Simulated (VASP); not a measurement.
Computed with PBEsol GGA, VASP's PBE PAW potentials (set 64) (plane waves; VASP).

VASP input:

File POSCAR:
```
TiCo
1.0
  2.8851669785   0.0000000000   0.0000000000
  0.0000000000   2.8851669785   0.0000000000
  0.0000000000   0.0000000000   2.8851669785
Ti Co
1 1
Cart
  0.0000000000   0.0000000000   0.0000000000
  1.4425834893   1.4425834893   1.4425834893
```

### KPOINTS
```
Automatic mesh
0
Gamma
13 13 13
0 0 0
```

**INCAR**
```
ALGO = Normal
EDIFF = 1E-6
EDIFFG = -0.02
ENCUT = 500
GGA = PS
IBRION = 2
ISIF = 3
ISMEAR = 1
LASPH = .TRUE.
LCHARG = .FALSE.
LMAXMIX = 4
LREAL = .FALSE.
LWAVE = .FALSE.
NELM = 100
NSW = 40
PREC = Accurate
PSTRESS = 100
SIGMA = 0.1
SYSTEM = TiCo
```

POTCAR, in this order: Ti_sv Co (PBE.64 set). Program: vasp_std.

### Question
Estimate the energy per atom (σ→0), pressure, band gap (on the k-mesh).

### Answer

The energy per atom (σ→0) comes out as -8.429 eV/atom and the band gap (on the k-mesh) is none (metal, semimetal or under 0.01 eV). The pressure is 9.87 GPa.

OSZICAR:
```
...
DAV:   9    -0.168790042779E+02   -0.22335E-01   -0.43248E-01  3520   0.700E+00    0.205E+00
DAV:  10    -0.168598923995E+02    0.19112E-01   -0.10138E-01  3468   0.419E+00    0.470E-01
DAV:  11    -0.168585040720E+02    0.13883E-02   -0.85719E-03  3040   0.112E+00    0.210E-01
DAV:  12    -0.168581335915E+02    0.37048E-03   -0.19119E-03  3752   0.427E-01    0.337E-02
DAV:  13    -0.168581333285E+02    0.26303E-06   -0.62115E-05  3068   0.103E-01    0.309E-02
DAV:  14    -0.168581271942E+02    0.61343E-05   -0.24053E-05  3146   0.566E-02    0.797E-03
DAV:  15    -0.168581263729E+02    0.82131E-06   -0.17001E-06  1444   0.200E-02
   1 F= -.15359124E+02 E0= -.15359507E+02  d E =-.153591E+02
```

The compound is TiCo in the CsCl type structure. It was relaxed first under an external pressure of 10 GPa. The run is not spin-polarised, so no magnetic state was tried. The electron count is odd and the run is not spin-polarised, which forces a metal.
